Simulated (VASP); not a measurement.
Computed with PBE GGA, VASP's PBE PAW potentials (set 64) (plane waves; VASP 6.6.1).

VASP input:

**QPOINTS**
```
k-points along high-symmetry lines
13
Line-mode
Cartesian
  0.000000   0.000000   0.000000 ! GAMMA
  0.000000   0.247295   0.000000 ! X

  0.000000   0.247295   0.000000 ! X
  0.061824   0.247295   0.061824 ! U

  0.185472   0.185472  -0.000000 ! K
  0.000000   0.000000   0.000000 ! GAMMA

  0.000000   0.000000   0.000000 ! GAMMA
  0.123648   0.123648   0.123648 ! L

  0.123648   0.123648   0.123648 ! L
  0.123648   0.247295  -0.000000 ! W

  0.123648   0.247295  -0.000000 ! W
  0.000000   0.247295   0.000000 ! X
```

KPOINTS:
```
Automatic mesh
0
Gamma
3 3 3
0 0 0
```

**POSCAR**
```
Pt
1
    0.0000000000     8.0874935640     8.0874935640
    8.0874935640     0.0000000000     8.0874935640
    8.0874935640     8.0874935640     0.0000000000
Pt
64
Direct
  0.0000000000   0.0000000000   0.0000000000
  0.0000000000   0.0000000000   0.2500000000
  0.0000000000   0.0000000000   0.5000000000
  0.0000000000   0.0000000000   0.7500000000
  0.0000000000   0.2500000000   0.0000000000
  0.0000000000   0.2500000000   0.2500000000
  0.0000000000   0.2500000000   0.5000000000
  0.0000000000   0.2500000000   0.7500000000
  0.0000000000   0.5000000000   0.0000000000
  0.0000000000   0.5000000000   0.2500000000
  0.0000000000   0.5000000000   0.5000000000
  0.0000000000   0.5000000000   0.7500000000
  0.0000000000   0.7500000000   0.0000000000
  0.0000000000   0.7500000000   0.2500000000
  0.0000000000   0.7500000000   0.5000000000
  0.0000000000   0.7500000000   0.7500000000
  0.2500000000   0.0000000000   0.0000000000
  0.2500000000   0.0000000000   0.2500000000
  0.2500000000   0.0000000000   0.5000000000
  0.2500000000   0.0000000000   0.7500000000
  0.2500000000   0.2500000000   0.0000000000
  0.2500000000   0.2500000000   0.2500000000
  0.2500000000   0.2500000000   0.5000000000
  0.2500000000   0.2500000000   0.7500000000
  0.2500000000   0.5000000000   0.0000000000
  0.2500000000   0.5000000000   0.2500000000
  0.2500000000   0.5000000000   0.5000000000
  0.2500000000   0.5000000000   0.7500000000
  0.2500000000   0.7500000000   0.0000000000
  0.2500000000   0.7500000000   0.2500000000
  0.2500000000   0.7500000000   0.5000000000
  0.2500000000   0.7500000000   0.7500000000
  0.5000000000   0.0000000000   0.0000000000
  0.5000000000   0.0000000000   0.2500000000
  0.5000000000   0.0000000000   0.5000000000
  0.5000000000   0.0000000000   0.7500000000
  0.5000000000   0.2500000000   0.0000000000
  0.5000000000   0.2500000000   0.2500000000
  0.5000000000   0.2500000000   0.5000000000
  0.5000000000   0.2500000000   0.7500000000
  0.5000000000   0.5000000000   0.0000000000
  0.5000000000   0.5000000000   0.2500000000
  0.5000000000   0.5000000000   0.5000000000
  0.5000000000   0.5000000000   0.7500000000
  0.5000000000   0.7500000000   0.0000000000
  0.5000000000   0.7500000000   0.2500000000
  0.5000000000   0.7500000000   0.5000000000
  0.5000000000   0.7500000000   0.7500000000
  0.7500000000   0.0000000000   0.0000000000
  0.7500000000   0.0000000000   0.2500000000
  0.7500000000   0.0000000000   0.5000000000
  0.7500000000   0.0000000000   0.7500000000
  0.7500000000   0.2500000000   0.0000000000
  0.7500000000   0.2500000000   0.2500000000
  0.7500000000   0.2500000000   0.5000000000
  0.7500000000   0.2500000000   0.7500000000
  0.7500000000   0.5000000000   0.0000000000
  0.7500000000   0.5000000000   0.2500000000
  0.7500000000   0.5000000000   0.5000000000
  0.7500000000   0.5000000000   0.7500000000
  0.7500000000   0.7500000000   0.0000000000
  0.7500000000   0.7500000000   0.2500000000
  0.7500000000   0.7500000000   0.5000000000
  0.7500000000   0.7500000000   0.7500000000
```

### INCAR
```
SYSTEM = Pt
PREC = Accurate; ENCUT = 400; LREAL = .FALSE.
LASPH = .TRUE.
EDIFF = 1E-7; NELM = 100; ALGO = Normal
LMAXMIX = 6
ISMEAR = 1; SIGMA = 0.1
GGA = PE
IBRION = 6; NSW = 1; ISIF = 2
POTIM = 0.015; NFREE = 2
LWAVE = .FALSE.; LCHARG = .FALSE.
LPHON_DISPERSION = .TRUE.
```

POTCAR, in this order: Pt (PBE.64 set). Program: vasp_std.

The run wrote:

**OSZICAR**
```
       N       E                     dE             d eps       ncg     rms          rms(c)
DAV:   1     0.357281135081E+04    0.35728E+04   -0.27539E+05  3072   0.130E+03
DAV:   2    -0.221990495087E+03   -0.37948E+04   -0.35929E+04  3296   0.310E+02
DAV:   3    -0.406502057250E+03   -0.18451E+03   -0.16436E+03  3416   0.589E+01
DAV:   4    -0.412238168152E+03   -0.57361E+01   -0.56350E+01  3472   0.991E+00
DAV:   5    -0.412398717631E+03   -0.16055E+00   -0.16036E+00  3712   0.142E+00    0.787E+01
DAV:   6    -0.390035262699E+03    0.22363E+02   -0.56797E+01  3168   0.135E+01    0.419E+01
DAV:   7    -0.388350777987E+03    0.16845E+01   -0.89873E+00  3384   0.510E+00    0.147E+01
DAV:   8    -0.388148608307E+03    0.20217E+00   -0.86250E-01  3152   0.163E+00    0.353E+00
DAV:   9    -0.388141315518E+03    0.72928E-02   -0.69262E-03  3376   0.148E-01    0.258E-01
DAV:  10    -0.388141882589E+03   -0.56707E-03   -0.26511E-04  3264   0.348E-02    0.279E-02
DAV:  11    -0.388141895908E+03   -0.13319E-04   -0.45888E-05  3448   0.111E-02    0.857E-03
DAV:  12    -0.388141893029E+03    0.28792E-05   -0.60722E-07  3024   0.137E-03    0.162E-03
DAV:  13    -0.388141891648E+03    0.13809E-05   -0.36081E-08  1680   0.342E-04    0.694E-04
DAV:  14    -0.388141891232E+03    0.41646E-06   -0.70906E-09  1656   0.138E-04    0.117E-04
DAV:  15    -0.388141891202E+03    0.30108E-07   -0.23026E-09  1656   0.745E-05
   1 F= -.38814189E+03 E0= -.38810003E+03  d E =-.125591E+00
 Found     1 degrees of freedom:
       N       E                     dE             d eps       ncg     rms          rms(c)
DAV:   1    -0.388139839321E+03    0.20519E-02   -0.12460E+00  4656   0.146E+00    0.114E-01
DAV:   2    -0.388141242845E+03   -0.14035E-02   -0.13867E-02  4776   0.202E-01    0.134E-01
DAV:   3    -0.388141184551E+03    0.58294E-04   -0.41067E-04  5040   0.451E-02    0.735E-02
DAV:   4    -0.388141144829E+03    0.39721E-04   -0.12979E-04  5000   0.311E-02    0.910E-02
DAV:   5    -0.388141122014E+03    0.22815E-04   -0.12286E-04  4872   0.330E-02    0.794E-02
DAV:   6    -0.388141096580E+03    0.25434E-04   -0.16889E-04  4840   0.324E-02    0.517E-02
DAV:   7    -0.388141079377E+03    0.17203E-04   -0.46688E-05  4848   0.205E-02    0.121E-02
DAV:   8    -0.388141078085E+03    0.12919E-05   -0.45133E-06  4808   0.501E-03    0.996E-03
DAV:   9    -0.388141077095E+03    0.98997E-06   -0.13017E-06  4840   0.329E-03    0.622E-03
DAV:  10    -0.388141076623E+03    0.47179E-06   -0.12462E-06  4824   0.230E-03    0.561E-03
DAV:  11    -0.388141076307E+03    0.31558E-06   -0.71265E-07  4792   0.186E-03    0.229E-03
DAV:  12    -0.388141076275E+03    0.32065E-07   -0.13438E-07  2560   0.952E-04
   2 F= -.38814108E+03 E0= -.38809921E+03  d E =-.125589E+00
       N       E                     dE             d eps       ncg     rms          rms(c)
DAV:   1    -0.388136757055E+03    0.43193E-02   -0.44219E+00  4608   0.259E+00    0.224E-01
DAV:   2    -0.388141699166E+03   -0.49421E-02   -0.48603E-02  4784   0.382E-01    0.271E-01
DAV:   3    -0.388141460766E+03    0.23840E-03   -0.14456E-03  5040   0.862E-02    0.145E-01
DAV:   4    -0.388141312084E+03    0.14868E-03   -0.51115E-04  4928   0.594E-02    0.175E-01
DAV:   5    -0.388141224398E+03    0.87686E-04   -0.50303E-04  4864   0.670E-02    0.148E-01
DAV:   6    -0.388141159765E+03    0.64634E-04   -0.57698E-04  4856   0.625E-02    0.103E-01
DAV:   7    -0.388141088484E+03    0.71281E-04   -0.16832E-04  4840   0.397E-02    0.226E-02
DAV:   8    -0.388141082992E+03    0.54920E-05   -0.18562E-05  4800   0.989E-03    0.194E-02
DAV:   9    -0.388141078665E+03    0.43272E-05   -0.61633E-06  4848   0.668E-03    0.108E-02
DAV:  10    -0.388141076955E+03    0.17099E-05   -0.52098E-06  4832   0.412E-03    0.808E-03
DAV:  11    -0.388141076409E+03    0.54559E-06   -0.14574E-06  4872   0.291E-03    0.445E-03
DAV:  12    -0.388141076321E+03    0.88221E-07   -0.34542E-07  3808   0.174E-03
   3 F= -.38814108E+03 E0= -.38809921E+03  d E =-.125589E+00
```

### OUTCAR
```
------------------------ aborting loop because EDIFF is reached ----------------------------------------
  FORCE on cell =-STRESS in cart. coord.  units (eV):
  Direction    XX          YY          ZZ          XY          YZ          ZX
  --------------------------------------------------------------------------------------
  Total      -80.1048502    -80.1050553    -80.1050553      0.0000000      0.0000000      0.0000000
  in kB     -121.3102661   -121.3105767   -121.3105767      0.0000000      0.0000000      0.0000000
  external PRESSURE =    -121.3104731 kB  Pullay stress =       0.0000000 kB
  volume of cell :     1057.97
      direct lattice vectors                 reciprocal lattice vectors
     0.000000000  8.087493564  8.087493564    -0.061823851  0.061823851  0.061823851
     8.087493564  0.000000000  8.087493564     0.061823851 -0.061823851  0.061823851
     8.087493564  8.087493564  0.000000000     0.061823851  0.061823851 -0.061823851
 POSITION                                       TOTAL-FORCE (eV/Angst)
 -----------------------------------------------------------------------------------
     -0.01500      0.00000      0.00000         0.109237     -0.000000     -0.000000
      2.02187      2.02187      0.00000        -0.014911     -0.017382     -0.000000
      4.04375      4.04375      0.00000         0.004173      0.003407     -0.000000
      6.06562      6.06562      0.00000        -0.015740     -0.018428     -0.000000
      2.02187      0.00000      2.02187        -0.014911     -0.000000     -0.017382
      4.04375      2.02187      2.02187        -0.001210     -0.000716     -0.000716
      6.06562      4.04375      2.02187        -0.000134     -0.000733      0.000758
      8.08749      6.06562      2.02187         0.003533     -0.000028      0.000028
      4.04375      0.00000      4.04375         0.004173     -0.000000      0.003407
      6.06562      2.02187      4.04375        -0.000134      0.000758     -0.000733
      8.08749      4.04375      4.04375         0.000376     -0.000000     -0.000000
     10.10937      6.06562      4.04375        -0.000137      0.000754     -0.000716
      6.06562      0.00000      6.06562        -0.015740     -0.000000     -0.018428
      8.08749      2.02187      6.06562         0.003533      0.000028     -0.000028
     10.10937      4.04375      6.06562        -0.000137     -0.000716      0.000754
     12.13124      6.06562      6.06562        -0.001250     -0.000736     -0.000736
      0.00000      2.02187      2.02187         0.003533      0.000028      0.000028
      2.02187      4.04375      2.02187        -0.000137     -0.000716     -0.000754
      4.04375      6.06562      2.02187        -0.001250     -0.000736      0.000736
      6.06562      8.08749      2.02187        -0.015740     -0.000000      0.018428
      2.02187      2.02187      4.04375        -0.000137     -0.000754     -0.000716
      4.04375      4.04375      4.04375        -0.001096     -0.000000     -0.000000
      6.06562      6.06562      4.04375        -0.000134     -0.000758      0.000733
      8.08749      8.08749      4.04375         0.000400     -0.000000     -0.000012
      4.04375      2.02187      6.06562        -0.001250      0.000736     -0.000736
      6.06562      4.04375      6.06562        -0.000134      0.000733     -0.000758
      8.08749      6.06562      6.06562         0.000722     -0.000011     -0.000011
     10.10937      8.08749      6.06562         0.000217     -0.000000      0.000268
      6.06562      2.02187      8.08749        -0.015740      0.018428     -0.000000
      8.08749      4.04375      8.08749         0.000400     -0.000012     -0.000000
     10.10937      6.06562      8.08749         0.000217      0.000268     -0.000000
     12.13124      8.08749      8.08749        -0.004019     -0.000000     -0.000000
      0.00000      4.04375      4.04375         0.000376     -0.000000     -0.000000
      2.02187      6.06562      4.04375        -0.000137      0.000754      0.000716
      4.04375      8.08749      4.04375         0.004173     -0.000000     -0.003407
      6.06562     10.10937      4.04375        -0.000134      0.000758      0.000733
      2.02187      4.04375      6.06562        -0.000137      0.000716      0.000754
      4.04375      6.06562      6.06562        -0.001210      0.000716      0.000716
      6.06562      8.08749      6.06562         0.000203     -0.000000     -0.000275
      8.08749     10.10937      6.06562         0.000722      0.000011     -0.000011
      4.04375      4.04375      8.08749         0.004173     -0.003407     -0.000000
      6.06562      6.06562      8.08749         0.000203     -0.000275     -0.000000
      8.08749      8.08749      8.08749        -0.002204     -0.000000     -0.000000
     10.10937     10.10937      8.08749         0.000217     -0.000268     -0.000000
      6.06562      4.04375     10.10937        -0.000134      0.000733      0.000758
      8.08749      6.06562     10.10937         0.000722     -0.000011      0.000011
     10.10937      8.08749     10.10937         0.000217     -0.000000     -0.000268
     12.13124     10.10937     10.10937        -0.001250      0.000736      0.000736
      0.00000      6.06562      6.06562         0.003533     -0.000028     -0.000028
      2.02187      8.08749      6.06562        -0.014911     -0.000000      0.017382
      4.04375     10.10937      6.06562        -0.001210     -0.000716      0.000716
      6.06562     12.13124      6.06562        -0.000134     -0.000733     -0.000758
      2.02187      6.06562      8.08749        -0.014911      0.017382     -0.000000
      4.04375      8.08749      8.08749        -0.003955     -0.000000     -0.000000
      6.06562     10.10937      8.08749         0.000203      0.000275     -0.000000
      8.08749     12.13124      8.08749         0.000400      0.000012     -0.000000
      4.04375      6.06562     10.10937        -0.001210      0.000716     -0.000716
      6.06562      8.08749     10.10937         0.000203     -0.000000      0.000275
      8.08749     10.10937     10.10937         0.000722      0.000011      0.000011
     10.10937     12.13124     10.10937        -0.000137      0.000716     -0.000754
      6.06562      6.06562     12.13124        -0.000134     -0.000758     -0.000733
      8.08749      8.08749     12.13124         0.000400     -0.000000      0.000012
     10.10937     10.10937     12.13124        -0.000137     -0.000754      0.000716
     12.13124     12.13124     12.13124        -0.001096     -0.000000     -0.000000
 -----------------------------------------------------------------------------------
    total drift:                                0.000841     -0.000000     -0.000000
  FREE ENERGIE OF THE ION-ELECTRON SYSTEM (eV)
  ---------------------------------------------------
  free  energy   TOTEN  =      -388.1410763209 eV

  energy  without entropy=     -388.0154877255  energy(sigma->0) =     -388.09921346
```
(Selected blocks of OUTCAR.)

The cell is a 4×4×4 supercell of fcc Pt, held at a stretched volume (hence the negative pressure) as one point of a series of phonons against volume. The OUTCAR blocks belong to the last step, with one atom displaced by 0.015 Å.
